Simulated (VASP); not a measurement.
Given:

```yaml
crystal:
  lattice:
    - [0.00000, 2.27979, 2.27979]
    - [2.27979, 0.00000, 2.27979]
    - [2.27979, 2.27979, 0.00000]
  atoms:
    - { symbol: Nb, position: [0.00000, 0.00000, 0.00000] }
    - { symbol: C, position: [0.50000, 0.50000, 0.50000] }
```

The numbers are results of SCAN meta-GGA, VASP's PBE PAW potentials (set 64) (plane waves; VASP), not measurements. Settings: 520 eV cut-off, 14×14×14 Γ-centred mesh, first-order Methfessel-Paxton smearing of 0.10 eV, potentials Nb_sv C.

Q: Estimate the energy per atom (σ→0), pressure, band gap (on the k-mesh) with the smallest direct gap where there is one.

A: 
| Property | Value |
|---|---|
| band gap (on the k-mesh) | none (metal, semimetal or under 0.01 eV) |
| energy per atom (σ→0) | -22.233 eV/atom |
| pressure | -16.09 GPa |

Total energies compare only between runs with the same potentials, cut-off and functional.

The compound is NbC in the rock salt structure. This cell is one point of a volume scan, at 1.06 of the reference volume. The electron count is odd and the run is not spin-polarised, which forces a metal.
